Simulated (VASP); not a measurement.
Given:

```xyz
3
Lattice="3.2852 0.0000 0.0000 -1.6426 2.8451 0.0000 0.0000 0.0000 19.3921" Properties=species:S:1:pos:R:3 pbc="T T T"
Mo     1.6426     0.9484     9.6960
Se     0.0000     1.8967    11.3727
Se     0.0000     1.8967     8.0193
```

All values below come from PBE GGA with D3 dispersion (Becke-Johnson damping), VASP's PBE PAW potentials (set 64) (plane waves; VASP). Run with 400 eV cut-off, 7×7×1 Γ-centred mesh, Gaussian smearing of 0.050 eV, potentials Mo_sv Se.

The cell holds a wide vacuum, so values per volume refer to the whole cell.

**Question.** What does the run give for the energy per atom (σ→0)?

**Answer.** 
```yaml
energy per atom (σ→0): -7.006 eV/atom
```

Total energies compare only between runs with the same potentials, cut-off and functional.

The cell is a sheet with vacuum, built from a generated structure.
